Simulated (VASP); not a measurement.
Output of a VASP run:

File OUTCAR:
```
 ion  position               nearest neighbor table
   1  0.000  0.000  0.000-   2 2.63   2 2.63   2 2.63   2 2.63
   2  0.250  0.250  0.250-   1 2.63   1 2.63   1 2.63   1 2.63
  LATTYP: Found a face centered cubic cell.
 ALAT       =     6.0800000000
 Subroutine PRICEL returns:
 Original cell was already a primitive cell.
 Subroutine GETGRP returns: Found 24 space group operations
The static configuration has the point symmetry T_d .
The dynamic configuration has the point symmetry T_d .
 Subroutine INISYM returns: Found 24 space group operations
 Subroutine IBZKPT returns following result:
 Found     20 irreducible k-points:

 Following reciprocal coordinates:
            Coordinates               Weight
  0.000000  0.000000  0.000000      1.000000
  0.142857  0.000000  0.000000      8.000000
  0.285714  0.000000  0.000000      8.000000
  0.428571  0.000000  0.000000      8.000000
  0.142857  0.142857  0.000000      6.000000
  0.285714  0.142857  0.000000     24.000000
  0.428571  0.142857  0.000000     24.000000
 -0.428571  0.142857  0.000000     24.000000
 -0.285714  0.142857  0.000000     24.000000
 -0.142857  0.142857  0.000000     12.000000
  0.285714  0.285714  0.000000      6.000000
  0.428571  0.285714  0.000000     24.000000
 -0.428571  0.285714  0.000000     24.000000
 -0.285714  0.285714  0.000000     12.000000
  0.428571  0.428571  0.000000      6.000000
 -0.428571  0.428571  0.000000     12.000000
  0.428571  0.285714  0.142857     24.000000
 -0.428571  0.285714  0.142857     48.000000
 -0.428571  0.428571  0.142857     24.000000
 -0.285714  0.428571  0.142857     24.000000
   k-points           NKPTS =     20   k-points in BZ     NKDIM =     20   number of bands    NBANDS=     13
   number of dos      NEDOS =    301   number of ions     NIONS =      2
   total plane-waves  NPLWV =  32768
   dimension x,y,z NGX =    32 NGY =   32 NGZ =   32
   dimension x,y,z NGXF=    64 NGYF=   64 NGZF=   64
   ions per type =               1   1
   PREC   = accura    normal or accurate (medium, high low for compatibility)
   ISTART =      0    job   : 0-new  1-cont  2-samecut
   ICHARG =      2    charge: 1-file 2-atom 10-const
   ISPIN  =      1    spin polarized calculation?
   LNONCOLLINEAR =      F non collinear calculations
   LSORBIT =      F    spin-orbit coupling
   INIWAV =      1    electr: 0-lowe 1-rand  2-diag
   ENCUT  =  520.0 eV  38.22 Ry    6.18 a.u.   7.99  7.99  7.99*2*pi/ulx,y,z
   NELM   =    100;   NELMIN=  2; NELMDL= -5     # of ELM steps
   EDIFF  = 0.1E-05   stopping-criterion for ELM
   LREAL  =      F    real-space projection
   NLSPLINE    = F    spline interpolate recip. space projectors
   LMAXMIX     =    6 max onsite mixed and CHGCAR
   VOSKOWN=      0    Vosko Wilk Nusair interpolation
   EDIFFG = -.1E-01   stopping-criterion for IOM
   NSW    =     60    number of steps for IOM
   NBLOCK =      1;   KBLOCK =     60    inner block; outer block
   IBRION =      2    ionic relax: 0-MD 1-quasi-New 2-CG
   NFREE  =      1    steps in history (QN), initial steepest desc. (CG)
   ISIF   =      3    stress and relaxation
   ISYM   =      2    0-nonsym 1-usesym 2-fastsym
   TEIN   =    0.0    initial temperature
   TEBEG  =    0.0;   TEEND  =   0.0 temperature during run
   SMASS  =  -3.00    Nose mass-parameter (am)
   PSTRESS=    0.0 pullay stress
   NELECT =      18.0000    total number of electrons
   EFERMI =   0.00;   METHOD = LEGACY
   ISMEAR =     0;   SIGMA  =   0.05  broadening in eV -4-tet -1-fermi 0-gaus
   IALGO  =     38    algorithm
   LDIAG  =      T    sub-space diagonalisation (order eigenvalues)
   IMIX   =      4    mixing-type and parameters
     AMIX     =   0.40;   BMIX     =  1.00
     AMIX_MAG =   1.60;   BMIX_MAG =  1.00
     AMIN     =   0.10
   GGA     = PE    functional components
   VOSKOWN =     0    Vosko Wilk Nusair interpolation
   LHFCALC =     F    Hartree Fock is set to
   LHFONE  =     F    Hartree Fock one center treatment
...
```

File OSZICAR:
```
       N       E                     dE             d eps       ncg     rms          rms(c)
DAV:   1     0.109633003629E+03    0.10963E+03   -0.88489E+03   528   0.125E+03
DAV:   2     0.318421645517E+00   -0.10931E+03   -0.10394E+03   565   0.277E+02
DAV:   3    -0.429132816944E+01   -0.46097E+01   -0.45847E+01   615   0.581E+01
DAV:   4    -0.431746046229E+01   -0.26132E-01   -0.26127E-01   545   0.439E+00
DAV:   5    -0.431761038756E+01   -0.14993E-03   -0.14992E-03   625   0.317E-01    0.846E+00
DAV:   6    -0.402039942658E+01    0.29721E+00   -0.62219E-01   745   0.122E+01    0.643E+00
DAV:   7    -0.400941113497E+01    0.10988E-01   -0.14063E-01   570   0.315E+00    0.275E+00
DAV:   8    -0.400854334423E+01    0.86779E-03   -0.18437E-02   550   0.199E+00    0.237E-01
DAV:   9    -0.400836028596E+01    0.18306E-03   -0.22964E-03   600   0.774E-01    0.997E-02
DAV:  10    -0.400836173226E+01   -0.14463E-05   -0.20218E-04   545   0.216E-01    0.321E-02
DAV:  11    -0.400837754613E+01   -0.15814E-04   -0.51776E-05   530   0.834E-02    0.150E-02
DAV:  12    -0.400837547443E+01    0.20717E-05   -0.13306E-05   610   0.590E-02    0.533E-03
DAV:  13    -0.400837575099E+01   -0.27655E-06   -0.14426E-06   437   0.819E-03
   1 F= -.46798982E+01 E0= -.46797858E+01  d E =-.467990E+01
       N       E                     dE             d eps       ncg     rms          rms(c)
DAV:   1    -0.482086951177E+01   -0.81249E+00   -0.16080E+01   540   0.522E+01    0.808E+00
DAV:   2    -0.417617539307E+01    0.64469E+00   -0.14740E+00   540   0.181E+01    0.290E+00
DAV:   3    -0.409515405312E+01    0.81021E-01   -0.18417E-01   560   0.474E+00    0.283E+00
DAV:   4    -0.408184600850E+01    0.13308E-01   -0.20764E-02   545   0.109E+00    0.604E-01
DAV:   5    -0.408089385577E+01    0.95215E-03   -0.27193E-03   590   0.711E-01    0.102E-01
DAV:   6    -0.408095175499E+01   -0.57899E-04   -0.44100E-04   555   0.195E-01    0.339E-02
DAV:   7    -0.408097659078E+01   -0.24836E-04   -0.26010E-05   600   0.437E-02    0.172E-02
DAV:   8    -0.408097977124E+01   -0.31805E-05   -0.26142E-06   562   0.119E-02    0.285E-03
DAV:   9    -0.408098026814E+01   -0.49691E-06   -0.40269E-07   420   0.680E-03
   2 F= -.47006203E+01 E0= -.47005079E+01  d E =-.207221E-01
       N       E                     dE             d eps       ncg     rms          rms(c)
DAV:   1    -0.413104096848E+01   -0.50061E-01   -0.12681E+00   540   0.142E+01    0.176E+00
DAV:   2    -0.407639564672E+01    0.54645E-01   -0.13354E-01   545   0.574E+00    0.604E-01
DAV:   3    -0.407065175990E+01    0.57439E-02   -0.18239E-02   540   0.140E+00    0.605E-01
DAV:   4    -0.407018062535E+01    0.47113E-03   -0.15446E-03   550   0.416E-01    0.513E-02
DAV:   5    -0.407012600050E+01    0.54625E-04   -0.52494E-04   550   0.350E-01    0.679E-02
DAV:   6    -0.407012692410E+01   -0.92360E-06   -0.73805E-05   550   0.122E-01    0.104E-02
DAV:   7    -0.407012735186E+01   -0.42776E-06   -0.72332E-07   420   0.799E-03
   3 F= -.47039162E+01 E0= -.47038037E+01  d E =-.240179E-01
```

File OUTCAR:
```
------------------------ aborting loop because EDIFF is reached ----------------------------------------
 Edisp (eV)   -0.63379
  FORCE on cell =-STRESS in cart. coord.  units (eV):
  Direction    XX          YY          ZZ          XY          YZ          ZX
  --------------------------------------------------------------------------------------
  Total       0.00252     0.00252     0.00252     0.00000     0.00000    -0.00000
  in kB       0.06834     0.06834     0.06834     0.00000     0.00000    -0.00000
  external pressure =        0.07 kB  Pullay stress =        0.00 kB
  volume of cell :       59.09
      direct lattice vectors                 reciprocal lattice vectors
     0.000000000  3.091530409  3.091530409    -0.161732195  0.161732195  0.161732195
     3.091530409  0.000000000  3.091530409     0.161732195 -0.161732195  0.161732195
     3.091530409  3.091530409  0.000000000     0.161732195  0.161732195 -0.161732195
  FREE ENERGIE OF THE ION-ELECTRON SYSTEM (eV)
  ---------------------------------------------------
  free  energy   TOTEN  =        -4.7039161772 eV

  energy  without entropy=       -4.7036913048  energy(sigma->0) =       -4.70380374

 reached required accuracy - stopping structural energy minimisation
```
(Selected blocks of OUTCAR.)

File POSCAR:
```
HgSe
1
    0.0000000000     3.0400000000     3.0400000000
    3.0400000000     0.0000000000     3.0400000000
    3.0400000000     3.0400000000     0.0000000000
Hg Se
1 1
Direct
  0.0000000000   0.0000000000   0.0000000000
  0.2500000000   0.2500000000   0.2500000000
```

**Question.** Reconstruct the remaining input files.

**Answer.** Several could match; the one computed here: the input of the run itself, PBE GGA with D3 dispersion (Becke-Johnson damping), plane waves, VASP's PBE PAW potentials (set 64).

INCAR:
```
LCHARG=.False.
GGA=PE   # PBE
ALGO=Normal   # blocked Davidson
LASPH=.True.   # aspherical one-centre terms
EDIFFG=-0.01
IVDW=12   # D3, Becke-Johnson
SYSTEM=HgSe
LMAXMIX=6
PREC=Accurate
ENCUT=520   # plane-wave cut-off (eV)
EDIFF=1E-6   # SCF stop (eV)
NSW=60
LWAVE=.False.
NELM=100   # most electronic steps
IBRION=2
ISMEAR=0
SIGMA=0.05
ISIF=3   # ions, shape and volume
LREAL=.False.   # projection in real space or not
```

### KPOINTS
```
kpoints
0
gamma
7 7 7
0 0 0
```

POTCAR, in this order: Hg Se (PBE.64 set). Program: vasp_std.

Energy and stress use the plane-wave basis of the starting cell.

The compound is HgSe in the zinc blende structure. This run relaxes it. Symmetry was kept, so distortions that lower it aren't found.
